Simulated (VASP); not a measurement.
# LaCo2 (Fd-3m) in VASP: notebook

The runs below take LaCo2 through single point, with PBEsol.

All numbers are computed with VASP 6.6.1; they aren't measurements. Logs are shortened: lines on timing, memory, paths and dates and some standing lists are left out, and cuts for length are marked.

### 1 The cell of the first run

The structure is cubic, space group Fd-3m (No. 227). Conventional cell: a = 7.133 Å, b = 7.133 Å, c = 7.133 Å, α = 90.00°, β = 90.00°, γ = 90.00°. La (site symmetry -43m) has 12 Co at 2.96 Å and 4 La at 3.09 Å within 3.9 Å. Co (site symmetry -3m) has 6 Co at 2.52 Å and 6 La at 2.96 Å within 3.3 Å.

### 2 Single point, PBEsol

Contents of INCAR:

```
PREC = Accurate
ENCUT = 600
EDIFF = 1E-6
ISMEAR = 0
SIGMA = 0.05
LREAL = F
LASPH = T
NELM = 200
ALGO = Normal
ISIF = 2
LWAVE = F
LCHARG = F
GGA = PS
NBANDS = 134
GGA_COMPAT = F
LMAXMIX = 6
```

Contents of KPOINTS:

```
regular mesh
0
Gamma
  3 3 3
```

Contents of POSCAR:

```
LaCo2
1.0
    7.1334580461      0.0000000000      0.0000000000
    0.0000000000     -7.1334580461      0.0000000000
    0.0000000000      0.0000000000     -7.1334580461
La Co
8 16
Direct
    0.7500000000      0.7500000000      0.7500000000
    0.2500000000      0.2500000000      0.7500000000
    0.2500000000      0.7500000000      0.2500000000
    0.7500000000      0.2500000000      0.2500000000
    0.5000000000      0.0000000000      0.0000000000
    0.0000000000      0.5000000000      0.0000000000
    0.0000000000      0.0000000000      0.5000000000
    0.5000000000      0.5000000000      0.5000000000
    0.1250000000      0.3750000000      0.3750000000
    0.6250000000      0.8750000000      0.3750000000
    0.6250000000      0.3750000000      0.8750000000
    0.1250000000      0.8750000000      0.8750000000
    0.1250000000      0.1250000000      0.1250000000
    0.6250000000      0.6250000000      0.1250000000
    0.6250000000      0.1250000000      0.6250000000
    0.1250000000      0.6250000000      0.6250000000
    0.3750000000      0.3750000000      0.1250000000
    0.8750000000      0.8750000000      0.1250000000
    0.8750000000      0.3750000000      0.6250000000
    0.3750000000      0.8750000000      0.6250000000
    0.3750000000      0.1250000000      0.3750000000
    0.8750000000      0.6250000000      0.3750000000
    0.8750000000      0.1250000000      0.8750000000
    0.3750000000      0.6250000000      0.8750000000
```

Potentials or basis: VASP PAW PBE potentials, release 64 (La, Co).

Run with:

```sh
cat potpaw_PBE.64/La/POTCAR potpaw_PBE.64/Co/POTCAR > POTCAR
mpirun -np 1 vasp_std > vasp.out
```

OUTCAR:

```text
PREC = Accurate
   ENCUT = 600
   EDIFF = 1E-6
   ISMEAR = 0
   LREAL = F
   LASPH = T
   NELM = 200
   ISIF = 2
   GGA = PS

 ion  position               nearest neighbor table
   1  0.750  0.750  0.750-  10 2.96  11 2.96  12 2.96  14 2.96  15 2.96  16 2.96  18 2.96  19 2.96
                            20 2.96  22 2.96  23 2.96  24 2.96   5 3.09   6 3.09   7 3.09   8 3.09
   2  0.250  0.250  0.750-   9 2.96  11 2.96  12 2.96  13 2.96  15 2.96  16 2.96  17 2.96  19 2.96
                            20 2.96  21 2.96  23 2.96  24 2.96   5 3.09   6 3.09   7 3.09   8 3.09
   3  0.250  0.750  0.250-   9 2.96  10 2.96  12 2.96  13 2.96  14 2.96  16 2.96  17 2.96  18 2.96
                            20 2.96  21 2.96  22 2.96  24 2.96   5 3.09   6 3.09   7 3.09   8 3.09
   4  0.750  0.250  0.250-   9 2.96  10 2.96  11 2.96  13 2.96  14 2.96  15 2.96  17 2.96  18 2.96
                            19 2.96  21 2.96  22 2.96  23 2.96   5 3.09   6 3.09   7 3.09   8 3.09
   5  0.500  0.000  0.000-  10 2.96  11 2.96  12 2.96  13 2.96  14 2.96  15 2.96  17 2.96  18 2.96
                            20 2.96  21 2.96  23 2.96  24 2.96   1 3.09   2 3.09   3 3.09   4 3.09
   6  0.000  0.500  0.000-   9 2.96  11 2.96  12 2.96  13 2.96  14 2.96  16 2.96  17 2.96  18 2.96
                            19 2.96  22 2.96  23 2.96  24 2.96   1 3.09   2 3.09   3 3.09   4 3.09
   7  0.000  0.000  0.500-   9 2.96  10 2.96  12 2.96  13 2.96  15 2.96  16 2.96  18 2.96  19 2.96
                            20 2.96  21 2.96  22 2.96  23 2.96   1 3.09   2 3.09   3 3.09   4 3.09
   8  0.500  0.500  0.500-   9 2.96  10 2.96  11 2.96  14 2.96  15 2.96  16 2.96  17 2.96  19 2.96
                            20 2.96  21 2.96  22 2.96  24 2.96   1 3.09   2 3.09   3 3.09   4 3.09
   9  0.125  0.375  0.375-  13 2.52  16 2.52  17 2.52  19 2.52  21 2.52  22 2.52   2 2.96   3 2.96
[... 17 lines left out ...]
  18  0.875  0.875  0.125-  10 2.52  12 2.52  13 2.52  14 2.52  22 2.52  23 2.52   1 2.96   3 2.96
                             4 2.96   5 2.96   6 2.96   7 2.96
  19  0.875  0.375  0.625-   9 2.52  11 2.52  15 2.52  16 2.52  22 2.52  23 2.52   1 2.96   2 2.96
                             4 2.96   6 2.96   7 2.96   8 2.96
  20  0.375  0.875  0.625-  10 2.52  12 2.52  15 2.52  16 2.52  21 2.52  24 2.52   1 2.96   2 2.96
                             3 2.96   5 2.96   7 2.96   8 2.96
  21  0.375  0.125  0.375-   9 2.52  10 2.52  13 2.52  15 2.52  17 2.52  20 2.52   2 2.96   3 2.96
                             4 2.96   5 2.96   7 2.96   8 2.96
  22  0.875  0.625  0.375-   9 2.52  10 2.52  14 2.52  16 2.52  18 2.52  19 2.52   1 2.96   3 2.96
                             4 2.96   6 2.96   7 2.96   8 2.96
  23  0.875  0.125  0.875-  11 2.52  12 2.52  13 2.52  15 2.52  18 2.52  19 2.52   1 2.96   2 2.96
                             4 2.96   5 2.96   6 2.96   7 2.96
  24  0.375  0.625  0.875-  11 2.52  12 2.52  14 2.52  16 2.52  17 2.52  20 2.52   1 2.96   2 2.96
                             3 2.96   5 2.96   6 2.96   8 2.96

  LATTYP: Found a simple cubic cell.
 ALAT       =     7.1334580461

  Lattice vectors:

 A1 = (   7.1334580461,   0.0000000000,   0.0000000000)
 A2 = (   0.0000000000,  -7.1334580461,   0.0000000000)
 A3 = (   0.0000000000,   0.0000000000,  -7.1334580461)

Analysis of symmetry for initial positions (statically):
=====================================================================
 Subroutine PRICEL returns following result:

  LATTYP: Found a face centered cubic cell.
 ALAT       =     7.1334580461

  Lattice vectors:

 A1 = (   3.5667290231,   3.5667290231,   0.0000000000)
 A2 = (   3.5667290231,   0.0000000000,  -3.5667290230)
 A3 = (   0.0000000000,   3.5667290231,  -3.5667290231)

   4 primitive cells build up your supercell.

 Routine SETGRP: Setting up the symmetry group for a
 simple cubic supercell.

 Subroutine GETGRP returns: Found 48 space group operations
 (whereof 24 operations were pure point group operations)
 out of a pool of 48 trial point group operations.

The static configuration has the point symmetry T_d .
 The point group associated with its full space group is O_h .

Analysis of symmetry for dynamics (positions and initial velocities):
=====================================================================
 Subroutine PRICEL returns following result:

  LATTYP: Found a face centered cubic cell.
 ALAT       =     7.1334580461

  Lattice vectors:

 A1 = (   3.5667290231,   3.5667290231,   0.0000000000)
 A2 = (   3.5667290231,   0.0000000000,  -3.5667290230)
 A3 = (   0.0000000000,   3.5667290231,  -3.5667290231)

   4 primitive cells build up your supercell.

 Routine SETGRP: Setting up the symmetry group for a
 simple cubic supercell.

 Subroutine GETGRP returns: Found 48 space group operations
 (whereof 24 operations were pure point group operations)
 out of a pool of 48 trial point group operations.

The dynamic configuration has the point symmetry T_d .
 The point group associated with its full space group is O_h .
[... 47 lines left out ...]
     0.046728155  0.000000000  0.000000000     0.333333333  0.000000000  0.000000000
     0.000000000 -0.046728155  0.000000000     0.000000000  0.333333333  0.000000000
     0.000000000  0.000000000 -0.046728155     0.000000000  0.000000000  0.333333333

  Length of vectors
     0.046728155  0.046728155  0.046728155

  Shift w.r.t. Gamma in fractional coordinates (k-lattice)
     0.000000000  0.000000000  0.000000000

 Subroutine IBZKPT returns following result:
 ===========================================

 Found      4 irreducible k-points:

 Following reciprocal coordinates:
            Coordinates               Weight
  0.000000  0.000000  0.000000      1.000000
  0.333333  0.000000  0.000000      6.000000
  0.333333  0.333333  0.000000     12.000000
  0.333333  0.333333  0.333333      8.000000
   k-points           NKPTS =      4   k-points in BZ     NKDIM =      4   number of bands    NBANDS=    134
   number of dos      NEDOS =    301   number of ions     NIONS =     24
   total plane-waves  NPLWV = 216000
   dimension x,y,z NGX =    60 NGY =   60 NGZ =   60
   dimension x,y,z NGXF=   120 NGYF=  120 NGZF=  120
   ions per type =               8  16
   NGX,Y,Z   is equivalent  to a cutoff of  13.98, 13.98, 13.98 a.u.
   NGXF,Y,Z  is equivalent  to a cutoff of  27.97, 27.97, 27.97 a.u.
 SYSTEM =  unknown system
   PREC   = accura    normal or accurate (medium, high low for compatibility)
   ISTART =      0    job   : 0-new  1-cont  2-samecut
   ICHARG =      2    charge: 1-file 2-atom 10-const
   ISPIN  =      1    spin polarized calculation?
   LNONCOLLINEAR =      F non collinear calculations
   LSORBIT =      F    spin-orbit coupling
   LASPH  =      T    aspherical Exc in radial PAW
   ENCUT  =  600.0 eV  44.10 Ry    6.64 a.u.  14.25 14.25 14.25*2*pi/ulx,y,z
   NELM   =    200;   NELMIN=  2; NELMDL= -5     # of ELM steps
   EDIFF  = 0.1E-05   stopping-criterion for ELM
   LREAL  =      F    real-space projection
   EDIFFG = 0.1E-04   stopping-criterion for IOM
   NSW    =      0    number of steps for IOM
   IBRION =     -1    ionic relax: 0-MD 1-quasi-New 2-CG
   NFREE  =      0    steps in history (QN), initial steepest desc. (CG)
   ISIF   =      2    stress and relaxation
   ISYM   =      2    0-nonsym 1-usesym 2-fastsym
   POTIM  = 0.5000    time-step for ionic-motion
   TEBEG  =    0.0;   TEEND  =   0.0 temperature during run
   PSTRESS=    0.0 pullay stress
   NELECT =     232.0000    total number of electrons
   NUPDOWN=      -1.0000    fix difference up-down
   EMIN   =  10.00;   EMAX   =-10.00  energy-range for DOS
   EFERMI =   0.00;   METHOD = LEGACY
   ISMEAR =     0;   SIGMA  =   0.05  broadening in eV -4-tet -1-fermi 0-gaus
   EFERMI_NEDOS =   21; number of points for ismear=-14 and -15
   IALGO  =     38    algorithm
   IMIX   =      4    mixing-type and parameters
     AMIX     =   0.40;   BMIX     =  1.00
     AMIX_MAG =   1.60;   BMIX_MAG =  1.00
  volume/ion in A,a.u.               =      15.12       102.07
  Fermi-wavevector in a.u.,A,eV,Ry     =   1.410168  2.664830 27.056171  1.988572
  Thomas-Fermi vector in A             =   2.532149
   LORBIT       =      0    0 simple, 1 ext, 2 COOP (PROOUT), +10 PAW based schemes
   GGA     = PS    functional components
   LHFCALC =     F    Hartree Fock is set to
   AEXX    =    0.0000 exact exchange contribution
   IVDW    =     0    specifies the selected vdW correction
   LEPSILON=     F    determine dielectric tensor
   LRPA    =     F    only Hartree local field effects (RPA)
 non-spin polarized calculation
 Gauss-broadening in eV      SIGMA  =   0.05
  energy-cutoff  :      600.00
  volume of cell :      362.99
 maximum number of plane-waves:     12132
 NGX is ok and might be reduce to    60
   NGX = 29   NGY = 29   NGZ = 29

 number of electron     231.9999903 magnetization

 Free energy of the ion-electron system (eV)
  ---------------------------------------------------
  ext. energy  EPLUGINS =         0.00000000
  ---------------------------------------------------
  free energy    TOTEN  =      -168.10126511 eV

  energy without entropy =     -168.06722016  energy(sigma->0) =     -168.08424264

 E-fermi :  11.1678     XC(G=0): -12.5997

 val. band max:       11.1507902905   @ k =   0.3333   0.0000   0.0000
 cond. band min:      11.1885492367   @ k =   0.3333   0.3333   0.0000
 fundamental gap:      0.0377589461
 Fermi energy:        11.1677738320

 k-point     1 :       0.0000    0.0000    0.0000
  band No.  band energies     occupation
      1     -20.8241      2.00000
      2     -20.3326      2.00000
      3     -20.3326      2.00000
      4     -20.3326      2.00000
      5     -20.3326      2.00000
      6     -20.3326      2.00000
[... 513 lines left out ...]
    127      12.3047      0.00000
    128      12.3047      0.00000
 [bands above 128 left out]

------------------------ aborting loop because EDIFF is reached ----------------------------------------

  FORCE on cell =-STRESS in cart. coord.  units (eV):
  Direction    XX          YY          ZZ          XY          YZ          ZX
  --------------------------------------------------------------------------------------
  -------------------------------------------------------------------------------------
  Total       -0.5872092     -0.5872092     -0.5872092      0.0000000      0.0000000      0.0000000
  in kB       -2.5918098     -2.5918098     -2.5918098      0.0000000      0.0000000      0.0000000
  external PRESSURE =      -2.5918098 kB  Pullay stress =       0.0000000 kB

 VOLUME and BASIS-vectors are now :
 -----------------------------------------------------------------------------
  energy-cutoff  :      600.00
  volume of cell :      362.99
      direct lattice vectors                 reciprocal lattice vectors
     7.133458046  0.000000000  0.000000000     0.140184465  0.000000000  0.000000000
     0.000000000 -7.133458046  0.000000000     0.000000000 -0.140184465  0.000000000
     0.000000000  0.000000000 -7.133458046     0.000000000  0.000000000 -0.140184465

 POSITION                                       TOTAL-FORCE (eV/Angst)
 -----------------------------------------------------------------------------------
      5.35009     -5.35009     -5.35009         0.000000      0.000000      0.000000
      1.78336     -1.78336     -5.35009         0.000000      0.000000     -0.000000
      1.78336     -5.35009     -1.78336         0.000000      0.000000      0.000000
      5.35009     -1.78336     -1.78336         0.000000     -0.000000     -0.000000
      3.56673      0.00000      0.00000        -0.000000     -0.000000      0.000000
      0.00000     -3.56673      0.00000        -0.000000     -0.000000      0.000000
[... 16 lines left out ...]
      6.24178     -0.89168     -6.24178        -0.000000     -0.000000      0.000000
      2.67505     -4.45841     -6.24178        -0.000000     -0.000000      0.000000
 -----------------------------------------------------------------------------------
    total drift:                                0.000000      0.000000      0.000000

  FREE ENERGIE OF THE ION-ELECTRON SYSTEM (eV)
  ---------------------------------------------------
  free  energy   TOTEN  =      -168.1012651094 eV

  energy  without entropy=     -168.0672201646  energy(sigma->0) =     -168.08424264
```

It took 44 min on 1 thread of Intel Xeon 8259CL, shared host; peak memory 0.62 GiB.

What came out:

```
Free energy            : -168.1013 eV
Pressure               : -0.3 GPa
Band gap on the k mesh : zero (bands 116 and 117 overlap by 0.20 eV)
```

Caveat: the PAW data sets were made with another functional, which shifts forces and pressure a little; spin-orbit coupling is left out, which moves the levels of the heavy elements; the run has no spin polarisation. Spin polarisation is off, so any magnetic state and its effect on volume and gap are missing.

[end of part 1 of 2]
